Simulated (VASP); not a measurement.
# PrFe2Si2 (P1) in VASP: single point with PBE+U

Aim: the single point of PrFe2Si2 with PBE+U.

Program: VASP 6.6.1. These are calculated values, not measurements. Logs are shortened: lines on timing, memory, paths and dates and some standing lists are left out, and cuts for length are marked.

## 1. The cell of the first run

The typed cell holds 5 atoms: a = 3.845 Å, b = 3.927 Å, c = 5.447 Å, α = 68.48°, β = 70.95°, γ = 87.91°.

## 2. Single point, PBE+U, collinear spin, ferrimagnetic start

INCAR

```
ALGO     = Normal         # electronic algorithm
EDIFF    = 1E-6           # SCF threshold, eV
ENCUT    = 520            # plane-wave cutoff, eV
GGA      = PE             # functional
ISIF     = 2              # what is computed and relaxed
ISMEAR   = -1             # smearing method
ISPIN    = 2              # spin polarisation
LASPH    = True           # aspherical terms in the spheres
LCHARG   = False          # write CHGCAR
LDAU     = True           # DFT+U
LDAUJ    = 0 0 0        
LDAUL    = -1 -1 2        # shell
LDAUPRINT= 1            
LDAUTYPE = 2            
LDAUU    = 0 0 4.16       # U, eV
LMAXMIX  = 6              # l up to which the mixer works
LORBIT   = 11             # projections on sites
LREAL    = False          # projectors in reciprocal space
LWAVE    = False          # write WAVECAR
MAGMOM   = 1.89 0 -0.01 2.59 -2.6 # initial moments
NBANDS   = 30             # bands
NELM     = 150            # most SCF steps
PREC     = Accurate       # precision mode
SIGMA    = 0.1            # smearing width, eV
```

KPOINTS

```
Automatic mesh
0
Gamma
  5 5 4
  0.5 0.5 0
```

POSCAR

```
PrFe2Si2
1.0
    0.0708720000      3.8435200000      0.0870650000
    3.9266850000      0.0708720000      0.0139330000
    1.9814080000      1.8486510000     -4.7245290000
Pr Si Fe
1 2 2
Direct
    1.0123536743      0.0008676976      0.9982343611
    0.3999023494      0.3888370656      0.2192675984
    0.6419401721      0.6299893759      0.7478770091
    0.7651295709      0.2618956957      0.4890920102
    0.2666522334      0.7660691652      0.4800710212
```

Potentials or basis: VASP PAW PBE potentials, release 64 (Pr, Si, Fe).

Launch:

```sh
$ cat potpaw_PBE.64/Pr/POTCAR potpaw_PBE.64/Si/POTCAR potpaw_PBE.64/Fe/POTCAR > POTCAR
$ mpirun -np 1 vasp_std > vasp.out
```

OUTCAR:

```text
EDIFF = 1E-6
   ENCUT = 520
   GGA = PE
   ISIF = 2
   ISMEAR = -1
   ISPIN = 2
   LASPH = True
   LORBIT = 11
   LREAL = False
   NELM = 150
   PREC = Accurate

 ion  position               nearest neighbor table
   1  0.012  0.001  0.998-   2 2.87   5 2.92   3 2.92   2 2.92   2 2.95   3 2.98   3 2.98   4 3.03
                             2 3.04   4 3.05   4 3.06   5 3.08   3 3.10   5 3.13   4 3.16   5 3.19
   2  0.400  0.389  0.219-   3 2.25   4 2.27   5 2.31   5 2.34   4 2.36   1 2.87   1 2.92   1 2.95
                             1 3.04
   3  0.642  0.630  0.748-   2 2.25   5 2.29   4 2.30   5 2.33   4 2.34   1 2.92   1 2.98   1 2.98
                             1 3.10
   4  0.765  0.262  0.489-   2 2.27   3 2.30   3 2.34   2 2.36   5 2.69   5 2.70   5 2.79   5 2.81
                             1 3.03   1 3.05   1 3.06   1 3.16
   5  0.267  0.766  0.480-   3 2.29   2 2.31   3 2.33   2 2.34   4 2.69   4 2.70   4 2.79   4 2.81
                             1 2.92   1 3.08   1 3.13   1 3.19

  LATTYP: Found a triclinic cell.
 ALAT       =     3.8451591833
 B/A-ratio  =     1.4552878321
 C/A-ratio  =     2.4723572647
 COS(alpha) =     0.0003451526
 COS(beta)  =     0.6068810298
 COS(gamma) =     0.7127991641

  Lattice vectors:

 A1 = (  -0.0708720000,  -3.8435200000,  -0.0870650000)
 A2 = (  -3.9975570000,  -3.9143920000,  -0.1009980000)
 A3 = (   5.7663490000,  -5.7675170000,  -4.8847260000)

Analysis of symmetry for initial positions (statically):
=====================================================================
 Subroutine PRICEL returns:
 Original cell was already a primitive cell.

 Routine SETGRP: Setting up the symmetry group for a
 triclinic supercell.

 Subroutine GETGRP returns: Found  1 space group operations
 (whereof  1 operations were pure point group operations)
 out of a pool of  2 trial point group operations.

The static configuration has the point symmetry C_1 .

Analysis of symmetry for dynamics (positions and initial velocities):
=====================================================================
 Subroutine PRICEL returns:
[... 233 lines left out ...]
  o =  0.8805  v =  0.0000  0.0000  0.0000  0.0000  0.0000  0.9922  0.0156  0.1002  0.0684 -0.0237      0.0000  0.0000  0.0000  0.0000  0.0000  0.0000  0.0000  0.0000  0.0000  0.0000
  o =  0.8838  v =  0.0000  0.0000  0.0000  0.0000  0.0000 -0.0173  0.9681 -0.0772  0.1925  0.1395      0.0000  0.0000  0.0000  0.0000  0.0000  0.0000  0.0000  0.0000  0.0000  0.0000
  o =  0.8930  v =  0.0000  0.0000  0.0000  0.0000  0.0000 -0.0771  0.1864  0.8149 -0.2801 -0.4655      0.0000  0.0000  0.0000  0.0000  0.0000  0.0000  0.0000  0.0000  0.0000  0.0000
  o =  0.9039  v =  0.0000  0.0000  0.0000  0.0000  0.0000 -0.0925 -0.1663  0.4921  0.7776  0.3422      0.0000  0.0000  0.0000  0.0000  0.0000  0.0000  0.0000  0.0000  0.0000  0.0000
  o =  0.9125  v =  0.0000  0.0000  0.0000  0.0000  0.0000  0.0270  0.0112  0.2789 -0.5246  0.8039      0.0000  0.0000  0.0000  0.0000  0.0000  0.0000  0.0000  0.0000  0.0000  0.0000

 number of electron      36.9999993 magnetization      -0.2845976

 Free energy of the ion-electron system (eV)
  ---------------------------------------------------
  ext. energy  EPLUGINS =         0.00000000
  ---------------------------------------------------
  free energy    TOTEN  =       -28.03934502 eV

  energy without entropy =      -27.74995354  energy(sigma->0) =      -27.89464928

 E-fermi :   8.6387     XC(G=0): -12.0995

 val. band max:        8.6311217206   @ k =   0.1000  -0.1000   0.2500
 cond. band min:       8.6399294380   @ k =   0.1000  -0.1000   0.2500
 fundamental gap:      0.0088077174
 Fermi energy:         8.6387072480

 spin component 1

 k-point     1 :       0.1000    0.1000   -0.0000
  band No.  band energies     occupation
      1     -26.5410      1.00000
      2      -8.7310      1.00000
      3      -8.6413      1.00000
      4      -8.5384      1.00000
      5      -1.8445      1.00000
      6       1.5986      1.00000
[... 1577 lines left out ...]
     29      12.2849      0.00000
     30      12.9318      0.00000

 [... further k-points ...]

------------------------ aborting loop because EDIFF is reached ----------------------------------------

  FORCE on cell =-STRESS in cart. coord.  units (eV):
  Direction    XX          YY          ZZ          XY          YZ          ZX
  --------------------------------------------------------------------------------------
  -------------------------------------------------------------------------------------
  Total       10.5961302      9.9215573      9.4555873     -2.0643256     -2.6223783     -0.5863988
  in kB      235.7758831    220.7658733    210.3975127    -45.9335797    -58.3508828    -13.0480370
  external PRESSURE =     222.3130897 kB  Pullay stress =       0.0000000 kB

 VOLUME and BASIS-vectors are now :
 -----------------------------------------------------------------------------
  energy-cutoff  :      520.00
  volume of cell :       72.00
      direct lattice vectors                 reciprocal lattice vectors
     0.070872000  3.843520000  0.087065000    -0.005007951  0.258031002  0.098864136
     3.926685000  0.070872000  0.013933000     0.254426084 -0.007046080  0.103946052
     1.981408000  1.848651000 -4.724529000     0.000658034  0.004734291 -0.209532869

 POSITION                                       TOTAL-FORCE (eV/Angst)
 -----------------------------------------------------------------------------------
      1.98219      1.89293     -4.71510         0.036887     -0.121991      0.158007
      1.98964      1.96994     -0.99570         0.007044     -0.176202     -0.808610
      4.00111      3.89452     -3.46870         0.138373     -0.006135      0.684006
      2.05170      3.86351     -2.24046        -0.178220      0.320562     -0.072038
      3.97823      1.96666     -2.23422        -0.004084     -0.016233      0.038635
 -----------------------------------------------------------------------------------
    total drift:                                0.000202      0.000131     -0.000717

  FREE ENERGIE OF THE ION-ELECTRON SYSTEM (eV)
  ---------------------------------------------------
  free  energy   TOTEN  =       -28.0393450214 eV

  energy  without entropy=      -27.7499535371  energy(sigma->0) =      -27.89464928

 total charge

# of ion       s       p       d       f       tot
--------------------------------------------------
    1        1.955   5.357   0.750   1.924   9.986
    2        0.771   1.026   0.000   0.000   1.796
    3        0.765   1.020   0.000   0.000   1.785
    4        0.474   0.582   6.461   0.000   7.518
    5        0.484   0.596   6.388   0.000   7.468
--------------------------------------------------
tot          4.449   8.580  13.599   1.924  28.553

 magnetization (x)

# of ion       s       p       d       f       tot
--------------------------------------------------
    1       -0.001  -0.003  -0.008   0.068   0.055
    2        0.002   0.004   0.000   0.000   0.006
    3       -0.001  -0.005   0.000   0.000  -0.006
    4        0.030   0.059   2.235   0.000   2.324
    5       -0.036  -0.062  -2.525   0.000  -2.622
--------------------------------------------------
tot         -0.005  -0.007  -0.298   0.068  -0.242
```

Wall time 42 min (1 thread of Intel Xeon Platinum 8488C (Sapphire Rapids), shared host); peak memory 0.41 GiB.

What came out:

```
Free energy                                           : -28.0393 eV
Pressure                                              : 22.2 GPa
Largest force                                         : 0.828 eV/Å
Net moment                                            : -0.28 μB per cell
Site moments                                          : Pr +0.06; Si +0.01, -0.01; Fe +2.32, -2.62 μB
Valence electrons inside the program's atomic spheres : Pr 9.99; Si 1.80, 1.78; Fe 7.52, 7.47
```

Forces in eV/Å, atoms in the order of the input:
```
Pr   0.037 -0.122  0.158
Si   0.007 -0.176 -0.809
Si   0.138 -0.006  0.684
Fe  -0.178  0.321 -0.072
Fe  -0.004 -0.016  0.039
```

Stress tensor (GPa, compression positive):
```
23.58 -4.59 -1.30
-4.59 22.08 -5.84
-1.30 -5.84 21.04
```

Eigenvalues of the final occupation matrices:
| site | spin | trace | eigenvalues |
| --- | --- | --- | --- |
| site 4 d | 1 | 4.37 | 0.86 0.86 0.87 0.88 0.89 |
| site 4 d | 2 | 2.13 | 0.11 0.12 0.52 0.60 0.79 |
| site 5 d | 1 | 1.95 | 0.11 0.12 0.14 0.77 0.81 |
| site 5 d | 2 | 4.47 | 0.88 0.88 0.89 0.90 0.91 |

Caveat: the magnetic or orbital state may not be the lowest; the cell stands under pressure; spin-orbit coupling is left out, which moves the levels of the heavy elements. The state reached can hang on the start; a lower one may exist.
